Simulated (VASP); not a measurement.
These are optB86b-vdW, VASP's PBE PAW potentials (set 64) (plane waves; VASP) values and carry that method's errors.

Input for VASP

INCAR:
```
SYSTEM = HfB2
PREC = Accurate
ENCUT = 520
EDIFF = 1E-7
NELM = 100
ALGO = Normal
LREAL = .FALSE.
LASPH = .TRUE.
ISMEAR = 0
SIGMA = 0.05
GGA = MK
PARAM1 = 0.1234
PARAM2 = 1.0
LUSE_VDW = .TRUE.
AGGAC = 0.0
LMAXMIX = 6
LWAVE = .FALSE.
LCHARG = .FALSE.
LORBIT = 11
ICHARG = 11
```

KPOINTS:
```
k-points along high-symmetry lines
10
Line-mode
Reciprocal
  0.000000   0.000000   0.000000 ! GAMMA
 -0.000000   0.500000   0.000000 ! M

 -0.000000   0.500000   0.000000 ! M
 -0.333333   0.666667   0.000000 ! K

 -0.333333   0.666667   0.000000 ! K
  0.000000   0.000000   0.000000 ! GAMMA

  0.000000   0.000000   0.000000 ! GAMMA
  0.000000   0.000000   0.500000 ! A

  0.000000   0.000000   0.500000 ! A
 -0.000000   0.500000   0.500000 ! L

 -0.000000   0.500000   0.500000 ! L
 -0.333333   0.666667   0.500000 ! H

 -0.333333   0.666667   0.500000 ! H
  0.000000   0.000000   0.500000 ! A

 -0.000000   0.500000   0.500000 ! L
 -0.000000   0.500000   0.000000 ! M

 -0.333333   0.666667   0.500000 ! H
 -0.333333   0.666667   0.000000 ! K
```

File POSCAR:
```
HfB2
1
    1.5677040709    -2.7153433332    -0.0000000000
    1.5677040709     2.7153433332     0.0000000000
   -0.0000000000    -0.0000000000     3.4840400627
Hf B
1 2
Direct
  1.0000000000   1.0000000000   0.0000000000
  0.3333330000   0.6666670000   0.5000000000
  0.6666670000   0.3333330000   0.5000000000
```

POTCAR, in this order: Hf_pv B (PBE.64 set). Program: vasp_std. Read from the step before: CHGCAR.

Output

File OSZICAR:
```
       N       E                     dE             d eps       ncg     rms          rms(c)
DAV:   1     0.338829568090E+02    0.33883E+02   -0.85551E+03  2160   0.126E+03
DAV:   2    -0.202919860043E+02   -0.54175E+02   -0.50511E+02  2736   0.240E+02
DAV:   3    -0.219871673457E+02   -0.16952E+01   -0.16648E+01  2780   0.321E+01
DAV:   4    -0.220050024229E+02   -0.17835E-01   -0.17742E-01  2636   0.349E+00
DAV:   5    -0.220052420673E+02   -0.23964E-03   -0.23958E-03  2736   0.339E-01
DAV:   6    -0.220052471969E+02   -0.51296E-05   -0.51292E-05  2640   0.432E-02
DAV:   7    -0.220052473421E+02   -0.14519E-06   -0.14435E-06  2700   0.586E-03
DAV:   8    -0.220052473478E+02   -0.57157E-08   -0.54087E-08  2052   0.917E-04
   1 F= -.22005247E+02 E0= -.22004139E+02  d E =-.221706E-02
```

OUTCAR:
```
 val. band max:        7.9864592235   @ k =  -0.0000   0.0000   0.5000

 cond. band min:       8.0396689400   @ k =   0.0000   0.0000   0.4444



 k-point     1 :       0.0000    0.0000    0.0000
  band No.  band energies     occupation
      1     -23.0476      2.00000
      2     -22.5373      2.00000
      3     -22.5373      2.00000
      4      -6.0920      2.00000
      5       4.6169      2.00000
      6       4.7461      2.00000
      7       4.7462      2.00000
      8       4.8502      2.00000
      9      11.6349      0.00000
     10      11.6349      0.00000
     11      12.2329      0.00000
     12      12.2348      0.00000

 k-point     2 :       0.0000    0.0556    0.0000
  band No.  band energies     occupation
      1     -23.0436      2.00000
      2     -22.5620      2.00000
      3     -22.5427      2.00000
      4      -6.0248      2.00000
      5       4.5497      2.00000
      6       4.6875      2.00000
      7       4.7432      2.00000
      8       4.7900      2.00000
      9      11.5873      0.00000
     10      11.5966      0.00000
     11      11.7266      0.00000
     12      11.8136      0.00000

 k-point     3 :       0.0000    0.1111    0.0000
  band No.  band energies     occupation
      1     -23.0321      2.00000
      2     -22.6327      2.00000
      3     -22.5585      2.00000
      4      -5.8267      2.00000
      5       4.0294      2.00000
      6       4.6273      2.00000
      7       4.7280      2.00000
      8       4.8797      2.00000
      9      10.7685      0.00000
     10      11.4410      0.00000
     11      11.4544      0.00000
     12      11.9251      0.00000

 k-point     4 :       0.0000    0.1667    0.0000
  band No.  band energies     occupation
      1     -23.0144      2.00000
      2     -22.7392      2.00000
      3     -22.5824      2.00000
      4      -5.5070      2.00000
      5       3.3119      2.00000
      6       4.4033      2.00000
      7       4.6870      2.00000
...
```

The density is held fixed in this step, so its total energy and stress have no physical meaning. Unless said otherwise, spin-orbit coupling is left out, though it shifts the bands of the heavy elements here.

The compound is HfB2 in the AlB2 type structure. It was relaxed first. It is a metal: the small gap between the band edges printed in OUTCAR is an artefact of the few k-points along the path.
